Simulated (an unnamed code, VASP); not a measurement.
# Ag in two plane-wave programs

Wanted: the spread between two codes on one cell, functional and k mesh. The structure shown is the end of the unnamed-code relaxation below.

Method: plane waves, with VASP 6.6.1 beside it; PBEsol, in the unnamed code.

**1. Starting point**

Symmetry: I4/mmm, No. 139, tetragonal system. The conventional cell has a = 2.892 Å, b = 2.892 Å, c = 3.973 Å, α = 90.00°, β = 90.00°, γ = 90.00°. Nearest to Ag lie 12 Ag at 2.85 to 2.89 Å.

Coordinates:

```cif
data_structure
_symmetry_space_group_name_H-M 'P 1'
_symmetry_Int_Tables_number 1
_cell_length_a 2.8923
_cell_length_b 2.8923
_cell_length_c 3.9734
_cell_angle_alpha 90.000
_cell_angle_beta 90.000
_cell_angle_gamma 90.000
_cell_volume 33.24
loop_
_atom_site_label
_atom_site_type_symbol
_atom_site_fract_x
_atom_site_fract_y
_atom_site_fract_z
_atom_site_occupancy
Ag1 Ag 0.00000 0.00000 0.00000 1
Ag2 Ag 0.50000 0.50000 0.50000 1
```

**2. The unnamed code: relaxation, PBEsol**

The unnamed code runs on its PAW soft_1 files.

This run makes the geometry at which the two programs are then compared.

File input.yaml:

```yaml
crystal:
  lattice:
    - [2.881305855, 0.0, 0.0]
    - [0.0, 2.881305855, 0.0]
    - [0.0, 0.0, 3.9734198]
  atoms:
    - { symbol: Ag, position: [0.0, 0.0, 0.0] }
    - { symbol: Ag, position: [0.5, 0.5, 0.5] }
kpoints:
  mp_grid: { grid: [15, 15, 11] }
scf:
  occupations: { method: fermi_dirac, width: 0.05 }
hamiltonian:
  xc: pbesol
  pseudopotentials: { kind: paw, paw: { folder: soft_1 }, xc_functional: pbe }
basis:
  ecutwfc: 600
output:
  forces: true
  stress: true
relax:
  f_tol: 0.005
  max_steps: 70
  cell: { stress_tol: 0.02, p_target: 0, fix: [c, alpha, beta, gamma] }
```

Run with:

```sh
dft run input.yaml --threads 4 --pin off --max-ram 10240MiB --backend cpu --events-out ev --progress --plain --runs-dir out
```

Numbers of over 12 decimals in the logs are rounded to 6 here.

Output:

```text
Engine: dft, x86_64-unknown-linux-gnu
Pseudopotentials: kind: paw
Pseudopotential: Ag, paw, valence charge 19, recommended cutoff 420 eV (normal), soft_1/Ag.paw
Functional definition: PBEsol
  exchange = pbesol_x
  correlation = pbesol_c
Crystal: 2 atoms, lattice volume = 32.987 Å³
Basis set: ecut = 600 eV, 1067 PW (Γ), exchange–correlation on 48×48×64 points (8 copies of the dense FFT grid, shifted against one another)
Bands: 23, of which v1, the nominal top of the filled ones, is band 19 counted from 1 (18 counted from 0)
Symmetry: 32 space group operations
Space group: I4/mmm (ITA 139), of the structure as read, at distance tolerance 3.2e-5 Å
k-points: 216 of 2475
Non-local potential: Ag, projectors of the file, l = 0: 3, l = 1: 2, l = 2: 2, l = 3: 1
PAW form: soft (Blöchl's): semilocal exchange-correlation on the pseudo side does not see the compensation charge
PAW frozen core: Ag, regenerated for the run's functional, and the local potential with it (the file was generated under x = pbe(κ = 0.804, μ = 0.219515), c = pbe(β = 0.066725))
PAW one-centre angular grid: Ag, 590 points (default); XC on 64 Gauss nodes
Initial density: superposition of atomic densities (chi_scale 0.1, normalization cell)
Initial wavefunctions: pseudopotential atomic-orbital guess
Functional: x = pbesol(κ = 0.804, μ = 0.123457), c = pbesol(β = 0.046)
SCF iter   1: F=—  HF=-15045.305826 eV  |F-HF|=—  |Δ(HF+E_count)|=         —  Δρ=8.55e-2  dr2=2.52e0  ethr=3.10e-3  ⟨swp⟩=4.6  Hψ=18558  notcnv=0
preconditioner: auto → Kerker (q_TF=auto, 2.793 Å⁻¹)  [metal: Δε(μ)=0.072 eV  Ē_g=10.922 eV  σ=0.050 eV  W_gap=0.34  n_scr=14 (ndim 8)  ℏωp=30.3 eV  f_vac=0.000  D(μ)=0.51/eV (n_scr^D=2)]
SCF iter   2: F=—  HF=-15044.691217 eV  |F-HF|=—  |Δ(HF+E_count)|=   6.15e-1  Δρ=2.84e-2  dr2=2.79e-1  ethr=3.10e-3  ⟨swp⟩=2.3  Hψ=9950  notcnv=0  defer=13
SCF iter   3: F=—  HF=-15044.612195 eV  |F-HF|=—  |Δ(HF+E_count)|=   7.90e-2  Δρ=1.10e-2  dr2=3.07e-2  ethr=7.34e-4  ⟨swp⟩=2.4  Hψ=7801  notcnv=0  defer=13
SCF iter   4: F=—  HF=-15044.608899 eV  |F-HF|=—  |Δ(HF+E_count)|=   3.30e-3  Δρ=2.56e-3  dr2=1.06e-3  ethr=8.07e-5  ⟨swp⟩=2.2  Hψ=8701  notcnv=0  defer=13
SCF iter   5: F=—  HF=-15044.609049 eV  |F-HF|=—  |Δ(HF+E_count)|=   1.51e-4  Δρ=3.67e-4  dr2=4.36e-5  ethr=2.80e-6  ⟨swp⟩=2.4  Hψ=9346  notcnv=0  defer=13
SCF iter   6: F=—  HF=-15044.609050 eV  |F-HF|=—  |Δ(HF+E_count)|=   6.20e-7  Δρ=7.26e-5  dr2=1.49e-6  ethr=1.15e-7  ⟨swp⟩=2.0  Hψ=7153  notcnv=0  defer=13
SCF iter   7: F=—  HF=-15044.609050 eV  |F-HF|=—  |Δ(HF+E_count)|=   9.48e-8  Δρ=2.41e-5  dr2=1.62e-7  ethr=2.63e-10  ⟨swp⟩=4.0  Hψ=16306  notcnv=0
SCF iter   8: F=-15044.609050 eV  HF=-15044.609050 eV  |F-HF|=2.42e-10  |Δ(HF+E_count)|=   1.06e-8  Δρ=2.91e-6  dr2=1.91e-9  ethr=2.63e-10  ⟨swp⟩=3.8  Hψ=15074  notcnv=0
SCF 1 converged in 8 iterations: F = -15044.609050 eV  dr2 = 1.91e-9
  greatest PAW one-centre occupation: 1.001 electrons in one spin orbital (limit 2), on the Ag atom at site 1 (counted from 0), in its partial waves of l = 0
relax step   1: F+E_penalty+E_count = -15044.60905004 eV  Δ(F+E_penalty+E_count) = +0.000e0 eV  max|allowed force component| = 9.959e-30 eV/Å  Δτ_max = 0.0000 Å  P = +1.161 GPa  Ω = 32.987 Å³  fix = [c, alpha, beta, gamma]  reactions: c +1.610 GPa  (8 SCF iters, dr2 threshold 1.00e-7 eV, accepted)
[...]
relax step   2: F+E_penalty+E_count = -15044.60951427 eV  Δ(F+E_penalty+E_count) = -4.642e-4 eV  max|allowed force component| = 9.072e-30 eV/Å  Δτ_max = 0.0000 Å  P = -0.261 GPa  Ω = 33.379 Å³  energy of the carried Pulay correction = -2.450e-5 eV  fix = [c, alpha, beta, gamma]  reactions: c +0.257 GPa  (5 SCF iters, dr2 threshold 2.00e-7 eV, accepted)
[...]
relax step   3: F+E_penalty+E_count = -15044.60975580 eV  Δ(F+E_penalty+E_count) = -2.415e-4 eV  max|allowed force component| = 9.664e-30 eV/Å  Δτ_max = 0.0000 Å  P = +0.236 GPa  Ω = 33.238 Å³  energy of the carried Pulay correction = -1.576e-5 eV  fix = [c, alpha, beta, gamma]  reactions: c +0.727 GPa  (4 SCF iters, dr2 threshold 2.00e-7 eV, accepted)
[...]
relax step   4: F+E_penalty+E_count = -15044.60977117 eV  Δ(F+E_penalty+E_count) = -1.538e-5 eV  max|allowed force component| = 7.396e-30 eV/Å  Δτ_max = 0.0000 Å  P = +0.236 GPa  Ω = 33.238 Å³  fix = [c, alpha, beta, gamma]  reactions: c +0.727 GPa  stress off target by 9.34e-3 GPa on what of the cell is left free  SCF on the basis re-selected at this cell (its energy is not comparable with the rows above)  (6 SCF iters)
basis re-selected at this cell: Δ(F+E_penalty+E_count) = -1.538e-5 eV, ΔP = -0.000 GPa vs the last step (what re-selecting the basis moved, of the pressure what is left beyond the Pulay correction that the steps carried, after the strain that the cell walked since its last selection, with what the two solves' SCF thresholds leave and, on support functions, any second-order correction that the steps lacked; it is no m [...]
SCF converged after 6 iterations
Free energy (F): -15044.609771 eV
Harris-Foulkes:  -15044.609771 eV  (|F-HF|=0.00e0)
Internal energy: -15044.604395 eV  (E = F + TS)
E sigma→0 (E₀):  -15044.607083 eV
Entropy (-TS):   -0.005377 eV (-2.688 meV/atom)
Fermi energy:    17.722450 eV
--- Per-component energies (eV) ---
  E_band       = -458.603998
  E_kinetic    = 935.385346
  E_local      = -4087.445945  (includes V_loc(G=0)·N_el)
  E_nonlocal   = 69.007047
  E_hartree    = 2012.827780
  E_xc         = -316.425535
  E_vxc        = -402.194583  (∫ρ·V_xc dr)
  E_paw        = -7775.252905  (= ΣΔE_a)
  E_vpaw       = -999.011576  (= ΣTr[D̂ρ^β])
  E_aug_tail   = 0.000142  (compensation charges beyond the density's cutoff)
  E_ewald      = -5883.345805
  E_core_change = 0.645480  (= ΣΔE_core)
  E_smearing   = -0.005377  (= −TS)
  E_closure    = 0.000000  (closes the sum)
  Σ components = -15044.609771   (vs F -15044.609771, Δ=0.00e0)
--- Forces (eV/Å), atoms counted from 1 ---
  atom   1  Ag     0.00000000     0.00000000     0.00000000
  atom   2  Ag     0.00000000     0.00000000     0.00000000
  max |Σ_I F_I| component: 2.94e-29 eV/Å
--- Stress (GPa, compression-positive) ---
       -0.009341       0.000000       0.000000
       -0.000000      -0.009341       0.000000
        0.000000       0.000000       0.727260
  P = ⅓ Tr σ = 0.2362 GPa (2.362 kbar)
--- Relaxed structure (3 steps of the walk, 3 accepted, 1 SCFs on fresh bases) ---
  F+E_penalty+E_count = -15044.60977117 eV   max|allowed force component| = 7.396e-30 eV/Å   (the final SCF, on the basis selected at the relaxed cell)
  cell:  # Å, volume = 33.2383 Å³
    - [2.892259, 0, 0.0]
    - [0, 2.892259, 0.0]
    - [0.0, 0.0, 3.9734198]
  atoms:
    - { symbol: Ag, position: [0.0, 0.0, 0.0] }
    - { symbol: Ag, position: [0.5, 0.5, 0.5] }
```

Wall time 8.8 s (4 threads of Intel Xeon Platinum 8488C (Sapphire Rapids), shared host); peak memory 0.52 GiB.

Reading the cycles: dr2 is the Hartree energy of the density residual (eV), the measure of convergence; HF is the Harris–Foulkes estimate of the energy, which meets the free energy F at convergence.

**3. VASP: single point, PBEsol**

The same cell, functional, mesh and smearing now go to VASP, with its own data sets.

Lines of VASP's logs that name or quote its potential files are left out.

File INCAR:

```
ALGO = Normal ; EDIFF = 1E-6
ENCUT = 520 ; GGA = PS
ISIF = 2 ; ISMEAR = -1
LASPH = T ; LCHARG = F
LREAL = F ; LWAVE = F
NBANDS = 18 ; NELM = 100
PREC = Accurate ; SIGMA = 0.05
```

File POSCAR:

```
Ag
1.0
    2.8922586654      0.0000000000      0.0000000000
    0.0000000000      2.8922586654      0.0000000000
    0.0000000000      0.0000000000      3.9734198000
Ag
2
Direct
    0.0000000000      0.0000000000      0.0000000000
    0.5000000000      0.5000000000      0.5000000000
```

File KPOINTS:

```
k-points
0
Gamma
  15 15 11
```

The projector-augmented-wave data sets are Ag (PBE family, release 64).

Run with:

```sh
mpirun -np 1 vasp_std > vasp.out
```

Output:

```text
[banner, memory and clock lines left out]
POSCAR found type information on POSCAR Ag
 POSCAR found :  1 types and       2 ions
|                                                                             |
|                                                                             |
|     You enforced a specific xc type in the INCAR file but a different       |
|     [... a line on the potential file left out ...]
|     I HOPE YOU KNOW WHAT YOU ARE DOING!                                     |
|                                                                             |

 LDA part: xc-table for (Slater+PW92), standard interpolation
 POSCAR, INCAR and KPOINTS ok, starting setup
 FFT: planning ... GRIDC
 FFT: planning ... GRID_SOFT
 FFT: planning ... GRID
 WAVECAR not read
 entering main loop
N       E                     dE             d eps       ncg     rms          rms(c)
DAV:   1     0.126879821543E+03    0.12688E+03   -0.11497E+04  7840   0.120E+03
DAV:   2    -0.517575760459E+01   -0.13206E+03   -0.12585E+03  8112   0.270E+02
DAV:   3    -0.733213632109E+01   -0.21564E+01   -0.21487E+01  9040   0.389E+01
DAV:   4    -0.733935527251E+01   -0.72190E-02   -0.72182E-02  8450   0.223E+00
DAV:   5    -0.733941839193E+01   -0.63119E-04   -0.63118E-04  8608   0.216E-01    0.839E+00
DAV:   6    -0.664616086873E+01    0.69326E+00   -0.16403E+00  8102   0.140E+01    0.497E+00
DAV:   7    -0.662421883786E+01    0.21942E-01   -0.19901E-02  8420   0.135E+00    0.278E+00
DAV:   8    -0.661590522616E+01    0.83136E-02   -0.12180E-03  8126   0.289E-01    0.163E-01
DAV:   9    -0.661591651341E+01   -0.11287E-04   -0.19972E-05  8838   0.348E-02    0.196E-02
DAV:  10    -0.661592329436E+01   -0.67809E-05   -0.34173E-06  8388   0.179E-02    0.102E-02
DAV:  11    -0.661592270363E+01    0.59073E-06   -0.76401E-08  4282   0.230E-03
   1 F= -.66159227E+01 E0= -.66132341E+01  d E =-.537718E-02
```

OUTCAR, selected parts (step 3):

```text
 ion  position               nearest neighbor table
   1  0.000  0.000  0.000-   2 2.85   2 2.85   2 2.85   2 2.85   2 2.85   2 2.85   2 2.85   2 2.85

   2  0.500  0.500  0.500-   1 2.85   1 2.85   1 2.85   1 2.85   1 2.85   1 2.85   1 2.85   1 2.85

   2 primitive cells build up your supercell.

   2 primitive cells build up your supercell.

----------------------------------------------------------------------------------------

  volume of cell :      16.6191

  direct lattice vectors                    reciprocal lattice vectors
    -1.446129333 -1.446129333 -1.986709900    -0.000000000 -0.345750542 -0.251672376
     1.446129333  1.446129333 -1.986709900     0.345750542 -0.000000000 -0.251672376
     1.446129333 -1.446129333  1.986709900     0.345750542 -0.345750542  0.000000000

 Following reciprocal coordinates:
            Coordinates               Weight
  0.000000  0.000000  0.000000      1.000000
  0.066667  0.000000  0.000000      4.000000
  0.133333  0.000000  0.000000      4.000000
  0.200000  0.000000  0.000000      4.000000
  0.266667  0.000000  0.000000      4.000000
  0.333333  0.000000  0.000000      4.000000
  0.400000  0.000000  0.000000      4.000000
  0.466667  0.000000  0.000000      4.000000
  0.066667  0.066667  0.000000      4.000000
  0.133333  0.066667  0.000000      8.000000
  0.200000  0.066667  0.000000      8.000000
  0.266667  0.066667  0.000000      8.000000
  0.333333  0.066667  0.000000      8.000000
  0.400000  0.066667  0.000000      8.000000
  0.466667  0.066667  0.000000      8.000000
[...]
13      14.8459      0.00000
     14      16.7175      0.00000
     15      21.4819      0.00000
     16      21.6057      0.00000
     17      22.0338      0.00000
     18      26.4077      0.00000

 k-point    14 :       0.4000    0.0667    0.0000
  band No.  band energies     occupation
      1       2.9268      2.00000
      2       3.0014      2.00000
      3       3.2237      2.00000
      4       3.4392      2.00000
      5       3.6082      2.00000
      6       3.7776      2.00000
      7       4.5264      2.00000
      8       4.5466      2.00000
      9       4.6336      2.00000
     10       5.2151      2.00000
     11       6.3862      2.00000
     12      10.0824      0.00000
     13      16.1822      0.00000
     14      17.2277      0.00000
     15      20.2075      0.00000
     16      20.5553      0.00000
     17      22.5362      0.00000
     18      25.6272      0.00000

 k-point    15 :       0.4667    0.0667    0.0000
  band No.  band energies     occupation
      1       3.1902      2.00000
      2       3.1920      2.00000
      3       3.2696      2.00000
      4       3.3954      2.00000
      5       3.5103      2.00000
      6       3.6016      2.00000
      7       4.5588      2.00000
      8       4.5774      2.00000
      9       4.7559      2.00000
     10       4.9890      2.00000
     11       7.3939      2.00000
     12       8.6432      1.30614
     13      17.5943      0.00000
     14      17.9785      0.00000
     15      18.9806      0.00000
     16      19.0609      0.00000
     17      23.5740      0.00000
     18      24.5836      0.00000

 k-point    16 :       0.1333    0.1333    0.0000
  band No.  band energies     occupation
      1       1.2839      2.00000
      2       2.3566      2.00000
      3       2.5111      2.00000
      4       3.3855      2.00000
      5       3.9613      2.00000
      6       4.1055      2.00000
      7       4.4967      2.00000
      8       4.7965      2.00000
      9       4.9913      2.00000
     10       5.2393      2.00000
     11       5.8912      2.00000
     12      12.1285      0.00000
     13      15.9983      0.00000
     14      17.1752      0.00000
     15      17.6040      0.00000
     16      24.9852      0.00000
     17      26.4459      0.00000
     18      26.5628      0.00000

 [... further k-points ...]

------------------------ aborting loop because EDIFF is reached ----------------------------------------

  FORCE on cell =-STRESS in cart. coord.  units (eV):
  Direction    XX          YY          ZZ          XY          YZ          ZX
  --------------------------------------------------------------------------------------
  augment   183.73968   183.73968   183.66905    -0.00000     0.00000     0.00000
  -------------------------------------------------------------------------------------
  Total       -0.0492329     -0.0492329      0.1004640      0.0000000      0.0000000      0.0000000
  in kB       -2.3731620     -2.3731620      4.8426430      0.0000000      0.0000000      0.0000000
  external PRESSURE =       0.0321064 kB  Pullay stress =       0.0000000 kB

 VOLUME and BASIS-vectors are now :
 -----------------------------------------------------------------------------
  energy-cutoff  :      520.00
  volume of cell :       33.24
      direct lattice vectors                 reciprocal lattice vectors
     2.892258665  0.000000000  0.000000000     0.345750542  0.000000000  0.000000000
     0.000000000  2.892258665  0.000000000     0.000000000  0.345750542  0.000000000
     0.000000000  0.000000000  3.973419800     0.000000000  0.000000000  0.251672376

 POSITION                                       TOTAL-FORCE (eV/Angst)
 -----------------------------------------------------------------------------------
      0.00000      0.00000      0.00000        -0.000000     -0.000000      0.000000
      1.44613      1.44613      1.98671         0.000000      0.000000     -0.000000
 -----------------------------------------------------------------------------------
    total drift:                                0.000000      0.000000     -0.000000

  FREE ENERGIE OF THE ION-ELECTRON SYSTEM (eV)
  ---------------------------------------------------
  free  energy   TOTEN  =        -6.6159227036 eV

  energy  without entropy=       -6.6105455239  energy(sigma->0) =       -6.61323411

[... 8 further parts left out ...]
```

The run ends at a pressure of 0.00 GPa.

**4. Differences**

Known differences besides the potentials themselves: the data sets hold 38 valence electrons in the unnamed code (on its PAW soft_1 files) and 22 in VASP; the cutoff is 600 eV in the unnamed code and 520 eV in VASP; the unnamed code makes its cores anew for this functional, VASP keeps those of its PBE data sets; the unnamed code's pressure holds a Pulay correction, VASP's none. Total energies have different zeros and are not compared.

The two programs side by side:

| quantity | unnamed code | VASP | difference |
| --- | --- | --- | --- |
| pressure (GPa) | 0.24 | 0.00 | +0.23 |

**5. What came out**

| Quantity | Value |
| --- | --- |
| difference in pressure (single point, PBEsol) | 0.23 GPa |

The difference in pressure is 0.23 GPa (single point, PBEsol), within the 1 GPa picked in this series as the mark of a large difference. The data sets hold unlike numbers of valence electrons (38 in the unnamed code and 22 in VASP), so part of the differences may come from the potentials. Such differences can come from data sets, numerical settings and the points named under the comparisons, not from the functional's error against experiment.

[Lines on the potential files, build, host, timing and source positions are cut from VASP's logs without a mark.]

[Logs are printed without paths, hosts, clocks, repeated set-up lines and the standing remarks that a program may print on its own settings, such as how far it seeks lower states.]

[Hosts, paths, dates, database ids (printed as entryN), source tags and the programs' standing remarks are cut or masked in the printed files.]

[VASP runs that did not converge can be left out without a line of their own.]
